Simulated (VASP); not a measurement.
# TaRu$_{3}$ (space group Pm-3m): computed properties

These are PBEsol GGA, VASP's PBE PAW potentials (set 64) (plane waves; VASP 6.6.1) values and carry that method's errors.

```
Item                                                                   Value
----------------------------------  ----------------------------------------
space group                                                      Pm-3m (221)
cell                                a = b = c = 3.8520 Å, α = β = γ = 90.00°
volume per atom                                               14.29 Å^3/atom
band gap (over mesh and band path)  none (metal, semimetal or under 0.01 eV)
density                                                          14.07 g/cm³
```

```cif
data_Ru3Ta
_chemical_formula_sum 'Ta1 Ru3'
_space_group_name_H-M_alt 'P 1'
_space_group_IT_number 1
_cell_length_a 3.85199
_cell_length_b 3.85199
_cell_length_c 3.85199
_cell_angle_alpha 90.000
_cell_angle_beta 90.000
_cell_angle_gamma 90.000
loop_
_space_group_symop_operation_xyz
  'x, y, z'
loop_
_atom_site_label
_atom_site_type_symbol
_atom_site_fract_x
_atom_site_fract_y
_atom_site_fract_z
_atom_site_occupancy
Ta1 Ta 0.50000 0.50000 0.50000 1
Ru1 Ru 0.50000 0.00000 0.00000 1
Ru2 Ru 0.00000 0.50000 0.00000 1
Ru3 Ru 0.00000 0.00000 0.50000 1
```

Unless said otherwise, spin-orbit coupling is left out, though it shifts the bands of the heavy elements here.

The structure comes from a computed database's TaRu3 entry (Pm-3m); how it stands against other phases isn't given here. It was relaxed first. Symmetry was kept, so distortions that lower it aren't found. The electron count is odd and the run is not spin-polarised, which forces a metal.
